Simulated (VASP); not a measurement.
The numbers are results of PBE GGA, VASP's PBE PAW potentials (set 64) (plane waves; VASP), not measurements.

VASP input:

### INCAR
```
! general
SYSTEM   = C
PREC     = Accurate
ENCUT    = 400   ! plane-wave cut-off (eV)
LREAL    = .FALSE.
LASPH    = .TRUE.   ! aspherical one-centre terms

! electronic loop
EDIFF    = 1E-8
NELM     = 100
ALGO     = Normal   ! blocked Davidson

! smearing
ISMEAR   = 0   ! Gaussian
SIGMA    = 0.1   ! width (eV)

! functional
GGA      = PE   ! PBE

! ions
IBRION   = 8   ! DFPT with symmetry
NSW      = 1   ! most ionic steps
ISIF     = 2   ! forces and stress, cell fixed

! output
LWAVE    = .FALSE.
LCHARG   = .FALSE.

! other
LEPSILON = .FALSE.
```

### POSCAR
```
C
1
    1.2092130000    -2.0944180000     0.0000000000
    1.2092130000     2.0944180000     0.0000000000
    0.0000000000     0.0000000000     6.5966010000
C
4
Direct
  0.0000000000   0.0000000000   0.2500000000
  0.0000000000   0.0000000000   0.7500000000
  0.3333330000   0.6666670000   0.2500000000
  0.6666670000   0.3333330000   0.7500000000
```

KPOINTS:
```
kpoints
0
Gamma
  15 15 5
0 0 0
```

POTCAR, in this order: C (PBE.64 set). Program: vasp_std.

The resulting files:

OSZICAR:
```
...
RMM:  40    -0.120892118869E+00    0.14509E-06   -0.43732E-05 18813   0.232E-04    0.230E-07
RMM:  41    -0.120892262478E+00   -0.14361E-06   -0.45360E-05 18812   0.232E-04    0.169E-07
RMM:  42    -0.120892121313E+00    0.14116E-06   -0.43746E-05 18809   0.232E-04    0.226E-07
RMM:  43    -0.120892258989E+00   -0.13768E-06   -0.45284E-05 18810   0.232E-04    0.166E-07
RMM:  44    -0.120892119789E+00    0.13920E-06   -0.43712E-05 18804   0.232E-04    0.230E-07
RMM:  45    -0.120892257298E+00   -0.13751E-06   -0.45267E-05 18800   0.232E-04    0.168E-07
RMM:  46    -0.120892124714E+00    0.13258E-06   -0.43755E-05 18800   0.232E-04    0.231E-07
RMM:  47    -0.120892258287E+00   -0.13357E-06   -0.45255E-05 18798   0.232E-04    0.170E-07
RMM:  48    -0.120892118748E+00    0.13954E-06   -0.43692E-05 18789   0.232E-04    0.220E-07
RMM:  49    -0.120892261951E+00   -0.14320E-06   -0.45307E-05 18788   0.232E-04    0.161E-07
RMM:  50    -0.120892119768E+00    0.14218E-06   -0.43688E-05 18786   0.232E-04    0.208E-07
RMM:  51    -0.120892263641E+00   -0.14387E-06   -0.45294E-05 18786   0.232E-04    0.158E-07
RMM:  52    -0.120892118899E+00    0.14474E-06   -0.43664E-05 18786   0.232E-04    0.209E-07
RMM:  53    -0.120892265629E+00   -0.14673E-06   -0.45317E-05 18782   0.232E-04    0.152E-07
RMM:  54    -0.120892118180E+00    0.14745E-06   -0.43658E-05 18774   0.232E-04    0.203E-07
RMM:  55    -0.120892267506E+00   -0.14933E-06   -0.45329E-05 18773   0.232E-04    0.154E-07
RMM:  56    -0.120892116757E+00    0.15075E-06   -0.43637E-05 18767   0.232E-04    0.200E-07
RMM:  57    -0.120892266911E+00   -0.15015E-06   -0.45299E-05 18762   0.232E-04    0.154E-07
RMM:  58    -0.120892115183E+00    0.15173E-06   -0.43608E-05 18764   0.232E-04    0.200E-07
RMM:  59    -0.120892266997E+00   -0.15181E-06   -0.45302E-05 18759   0.232E-04    0.152E-07
RMM:  60    -0.120892114095E+00    0.15290E-06   -0.43591E-05 18758   0.232E-04    0.198E-07
RMM:  61    -0.120892267134E+00   -0.15304E-06   -0.45304E-05 18763   0.232E-04    0.155E-07
RMM:  62    -0.120892115024E+00    0.15211E-06   -0.43591E-05 18758   0.232E-04    0.196E-07
RMM:  63    -0.120892267507E+00   -0.15248E-06   -0.45307E-05 18758   0.232E-04    0.151E-07
RMM:  64    -0.120892113173E+00    0.15433E-06   -0.43563E-05 18761   0.232E-04    0.190E-07
RMM:  65    -0.120892267506E+00   -0.15433E-06   -0.45307E-05 18755   0.232E-04    0.150E-07
RMM:  66    -0.120892111652E+00    0.15585E-06   -0.43537E-05 18756   0.232E-04    0.184E-07
RMM:  67    -0.120892267887E+00   -0.15623E-06   -0.45316E-05 18758   0.232E-04    0.150E-07
RMM:  68    -0.120892110196E+00    0.15769E-06   -0.43506E-05 18760   0.232E-04    0.181E-07
RMM:  69    -0.120892268506E+00   -0.15831E-06   -0.45337E-05 18758   0.232E-04    0.154E-07
RMM:  70    -0.120892108759E+00    0.15975E-06   -0.43494E-05 18754   0.232E-04    0.180E-07
RMM:  71    -0.120892267693E+00   -0.15893E-06   -0.45374E-05 18751   0.232E-04    0.164E-07
 Linear response progress:
  Degree of freedom:   2/  4
       N       E                     dE             d eps       ncg     rms          rms(c)
RMM:   1    -0.139951132999E+00   -0.13995E+00    0.70881E-02  5146   0.242E+00
RMM:   2    -0.140506149808E+00   -0.55502E-03   -0.21875E-03  4530   0.348E-01    0.197E-01
RMM:   3    -0.140263660806E+00    0.24249E-03   -0.72839E-04  4118   0.194E-01    0.101E-01
RMM:   4    -0.140486274186E+00   -0.22261E-03   -0.34552E-04  4438   0.135E-01    0.234E-02
RMM:   5    -0.140334211170E+00    0.15206E-03   -0.26151E-05  4942   0.362E-02    0.363E-03
RMM:   6    -0.140336169217E+00   -0.19580E-05    0.10845E-06  5138   0.841E-03    0.143E-03
RMM:   7    -0.140314692916E+00    0.21476E-04    0.16644E-06  4454   0.342E-03    0.299E-04
RMM:   8    -0.140313095886E+00    0.15970E-05   -0.11641E-06  5247   0.990E-04    0.719E-05
RMM:   9    -0.140313834415E+00   -0.73853E-06   -0.26904E-07  5266   0.267E-04    0.341E-05
RMM:  10    -0.140313894639E+00   -0.60224E-07   -0.29284E-08  5277   0.147E-04    0.360E-06
RMM:  11    -0.140313870624E+00    0.24015E-07   -0.32303E-08  5763   0.633E-05    0.188E-06
RMM:  12    -0.140313873399E+00   -0.27745E-08   -0.61812E-09  5812   0.555E-05    0.337E-07
 Linear response progress:
  Degree of freedom:   3/  4
       N       E                     dE             d eps       ncg     rms          rms(c)
RMM:   1    -0.137667706792E+00   -0.13767E+00   -0.41933E-02 18879   0.274E+00
RMM:   2    -0.118998011862E+00    0.18670E-01    0.38665E-03 13451   0.595E-01    0.250E-01
RMM:   3    -0.119759830064E+00   -0.76182E-03   -0.22588E-06 12705   0.229E-01    0.135E-01
RMM:   4    -0.120947029265E+00   -0.11872E-02    0.79905E-05 12411   0.235E-01    0.154E-02
RMM:   5    -0.121001167166E+00   -0.54138E-04    0.25057E-04 14593   0.393E-02    0.219E-03
RMM:   6    -0.120966772903E+00    0.34394E-04   -0.46832E-05 15049   0.642E-03    0.919E-04
RMM:   7    -0.120954597406E+00    0.12175E-04   -0.24182E-05 14255   0.215E-03    0.249E-04
RMM:   8    -0.120955477890E+00   -0.88048E-06   -0.44856E-05 15512   0.795E-04    0.585E-05
RMM:   9    -0.120954973523E+00    0.50437E-06   -0.44508E-05 16843   0.351E-04    0.268E-05
RMM:  10    -0.120954981127E+00   -0.76033E-08   -0.48992E-05 18109   0.257E-04    0.656E-06
RMM:  11    -0.120954911317E+00    0.69809E-07   -0.47719E-05 19715   0.239E-04    0.264E-06
RMM:  12    -0.120954988440E+00   -0.77123E-07   -0.49786E-05 19796   0.236E-04    0.768E-07
RMM:  13    -0.120954866505E+00    0.12193E-06   -0.47493E-05 18869   0.234E-04    0.317E-07
RMM:  14    -0.120954946760E+00   -0.80255E-07   -0.49304E-05 18169   0.234E-04    0.311E-07
RMM:  15    -0.120954801930E+00    0.14483E-06   -0.46624E-05 18107   0.234E-04    0.207E-07
RMM:  16    -0.120954934573E+00   -0.13264E-06   -0.49151E-05 18147   0.234E-04    0.259E-07
RMM:  17    -0.120954801982E+00    0.13259E-06   -0.46742E-05 18149   0.234E-04    0.191E-07
RMM:  18    -0.120954923520E+00   -0.12154E-06   -0.49012E-05 18210   0.233E-04    0.238E-07
RMM:  19    -0.120954770719E+00    0.15280E-06   -0.46343E-05 18244   0.234E-04    0.184E-07
RMM:  20    -0.120954922185E+00   -0.15147E-06   -0.48964E-05 18277   0.233E-04    0.228E-07
RMM:  21    -0.120954804423E+00    0.11776E-06   -0.46707E-05 18299   0.234E-04    0.188E-07
RMM:  22    -0.120954895369E+00   -0.90946E-07   -0.48637E-05 18334   0.233E-04    0.227E-07
RMM:  23    -0.120954792282E+00    0.10309E-06   -0.46616E-05 18326   0.234E-04    0.191E-07
RMM:  24    -0.120954917135E+00   -0.12485E-06   -0.48796E-05 18349   0.233E-04    0.211E-07
 Linear response progress:
  Degree of freedom:   4/  4
       N       E                     dE             d eps       ncg     rms          rms(c)
RMM:   1    -0.140494010426E+00   -0.14049E+00    0.69603E-02  5224   0.242E+00
RMM:   2    -0.141059100670E+00   -0.56509E-03   -0.20762E-03  4529   0.344E-01    0.196E-01
RMM:   3    -0.140812376101E+00    0.24672E-03   -0.75098E-04  4148   0.198E-01    0.997E-02
RMM:   4    -0.141045722568E+00   -0.23335E-03   -0.35138E-04  4458   0.137E-01    0.232E-02
RMM:   5    -0.140898068114E+00    0.14765E-03   -0.27746E-05  4928   0.366E-02    0.347E-03
RMM:   6    -0.140903626579E+00   -0.55585E-05   -0.40853E-06  5142   0.882E-03    0.143E-03
RMM:   7    -0.140881665918E+00    0.21961E-04   -0.42659E-07  4456   0.355E-03    0.305E-04
RMM:   8    -0.140879882905E+00    0.17830E-05   -0.14497E-06  5225   0.104E-03    0.734E-05
RMM:   9    -0.140880538558E+00   -0.65565E-06   -0.90178E-08  5276   0.270E-04    0.358E-05
RMM:  10    -0.140880601577E+00   -0.63019E-07   -0.15131E-08  5301   0.136E-04    0.375E-06
RMM:  11    -0.140880572124E+00    0.29453E-07   -0.15955E-08  5772   0.538E-05    0.192E-06
RMM:  12    -0.140880572155E+00   -0.31335E-10   -0.12553E-08  5916   0.460E-05    0.297E-07
 Linear response finished
```

File OUTCAR:
```
------------------------ aborting loop because EDIFF is reached ----------------------------------------

   1 f  =   50.026346 THz   314.324805 2PiTHz 1668.699297 cm-1   206.892252 meV
             X         Y         Z           dx          dy          dz
      0.000000  0.000000  1.649150    -0.499943   -0.000000   -0.000000
      0.000000  0.000000  4.947451    -0.499943   -0.000000    0.000000
      1.209213  0.698141  1.649150     0.500057    0.000000    0.000000
      1.209213 -0.698141  4.947451     0.500057    0.000000    0.000000

   2 f  =   50.026338 THz   314.324752 2PiTHz 1668.699016 cm-1   206.892217 meV
             X         Y         Z           dx          dy          dz
      0.000000  0.000000  1.649150    -0.000000    0.499943   -0.000000
      0.000000  0.000000  4.947451    -0.000000    0.499943    0.000000
      1.209213  0.698141  1.649150     0.000000   -0.500057   -0.000000
      1.209213 -0.698141  4.947451     0.000000   -0.500057   -0.000000

   3 f  =   49.944836 THz   313.812659 2PiTHz 1665.980398 cm-1   206.555151 meV
             X         Y         Z           dx          dy          dz
      0.000000  0.000000  1.649150     0.499938    0.000000   -0.000000
      0.000000  0.000000  4.947451    -0.499938   -0.000000    0.000000
      1.209213  0.698141  1.649150    -0.500062   -0.000000    0.000000
      1.209213 -0.698141  4.947451     0.500062    0.000000    0.000000

   4 f  =   49.944827 THz   313.812606 2PiTHz 1665.980117 cm-1   206.555116 meV
             X         Y         Z           dx          dy          dz
      0.000000  0.000000  1.649150     0.000000   -0.499938    0.000000
      0.000000  0.000000  4.947451    -0.000000    0.499938    0.000000
      1.209213  0.698141  1.649150    -0.000000    0.500062    0.000000
      1.209213 -0.698141  4.947451     0.000000   -0.500062    0.000000

   5 f  =   25.921697 THz   162.870826 2PiTHz  864.654741 cm-1   107.203477 meV
             X         Y         Z           dx          dy          dz
      0.000000  0.000000  1.649150    -0.000000   -0.000000   -0.499928
      0.000000  0.000000  4.947451    -0.000000    0.000000   -0.499928
      1.209213  0.698141  1.649150    -0.000000   -0.000000    0.500072
      1.209213 -0.698141  4.947451    -0.000000    0.000000    0.500072

   6 f  =   25.749174 THz   161.786831 2PiTHz  858.899987 cm-1   106.489978 meV
             X         Y         Z           dx          dy          dz
      0.000000  0.000000  1.649150    -0.000000    0.000000   -0.497479
      0.000000  0.000000  4.947451    -0.000000   -0.000000    0.497479
      1.209213  0.698141  1.649150    -0.000000   -0.000000    0.502509
      1.209213 -0.698141  4.947451    -0.000000   -0.000000   -0.502509

   7 f  =    4.234243 THz    26.604535 2PiTHz  141.239154 cm-1    17.511415 meV
             X         Y         Z           dx          dy          dz
      0.000000  0.000000  1.649150     0.000000    0.000000   -0.502509
      0.000000  0.000000  4.947451    -0.000000   -0.000000    0.502509
      1.209213  0.698141  1.649150     0.000000    0.000000   -0.497479
      1.209213 -0.698141  4.947451    -0.000000   -0.000000    0.497479

   8 f  =    1.009246 THz     6.341280 2PiTHz   33.664827 cm-1     4.173905 meV
             X         Y         Z           dx          dy          dz
      0.000000  0.000000  1.649150     0.500062   -0.000000   -0.000000
      0.000000  0.000000  4.947451    -0.500062    0.000000   -0.000000
      1.209213  0.698141  1.649150     0.499938   -0.000000   -0.000000
      1.209213 -0.698141  4.947451    -0.499938    0.000000   -0.000000

   9 f  =    1.009246 THz     6.341279 2PiTHz   33.664822 cm-1     4.173904 meV
             X         Y         Z           dx          dy          dz
      0.000000  0.000000  1.649150     0.000000    0.500062    0.000000
      0.000000  0.000000  4.947451    -0.000000   -0.500062    0.000000
      1.209213  0.698141  1.649150     0.000000    0.499938    0.000000
      1.209213 -0.698141  4.947451    -0.000000   -0.499938    0.000000

  10 f/i=    0.003720 THz     0.023376 2PiTHz    0.124100 cm-1     0.015386 meV
             X         Y         Z           dx          dy          dz
      0.000000  0.000000  1.649150    -0.000000    0.000000   -0.500072
      0.000000  0.000000  4.947451    -0.000000    0.000000   -0.500072
      1.209213  0.698141  1.649150    -0.000000    0.000000   -0.499928
      1.209213 -0.698141  4.947451    -0.000000    0.000000   -0.499928

  11 f/i=    0.005681 THz     0.035694 2PiTHz    0.189491 cm-1     0.023494 meV
             X         Y         Z           dx          dy          dz
      0.000000  0.000000  1.649150     0.000898    0.500056    0.000000
      0.000000  0.000000  4.947451     0.000898    0.500056    0.000000
      1.209213  0.698141  1.649150     0.000898    0.499942    0.000000
      1.209213 -0.698141  4.947451     0.000898    0.499942    0.000000

  12 f/i=    0.005681 THz     0.035694 2PiTHz    0.189491 cm-1     0.023494 meV
             X         Y         Z           dx          dy          dz
      0.000000  0.000000  1.649150    -0.500056    0.000898    0.000000
      0.000000  0.000000  4.947451    -0.500056    0.000898    0.000000
      1.209213  0.698141  1.649150    -0.499942    0.000898    0.000000
      1.209213 -0.698141  4.947451    -0.499942    0.000898    0.000000

 ELASTIC MODULI CONTR FROM IONIC RELAXATION (kBar)
 Direction    XX          YY          ZZ          XY          YZ          ZX
 --------------------------------------------------------------------------------
 XX        -424.1067    424.1066      0.0000      0.0000      0.0000      0.0000
 YY         424.1066   -424.1064     -0.0000     -0.0000     -0.0000      0.0000
 ZZ           0.0000     -0.0000     -0.0000      0.0000      0.0000      0.0000
 XY           0.0000     -0.0000      0.0000   -424.1066     -0.0000      0.0000
 YZ           0.0000     -0.0000      0.0000     -0.0000     -0.0000      0.0000
 ZX           0.0000      0.0000      0.0000      0.0000      0.0000      0.0000
 --------------------------------------------------------------------------------
```
(Selected blocks of OUTCAR.)

At this cut-off the stress carries a Pulay error, which pulls relaxed volumes low.

The structure is graphite (P6_3/mmc) in a compressed cell (a = 2.418 Å, c = 6.597 Å) that was not relaxed at this level. The computed stress is about 25 GPa in the plane and 1.6 GPa along c, so the in-plane stretching modes lie well above those of unstrained graphite. The run is one of a series of settings (EDIFF = 1E-8, IBRION = 8, LEPSILON = .FALSE., NSW = 1 against the base run), some of them coarse on purpose.
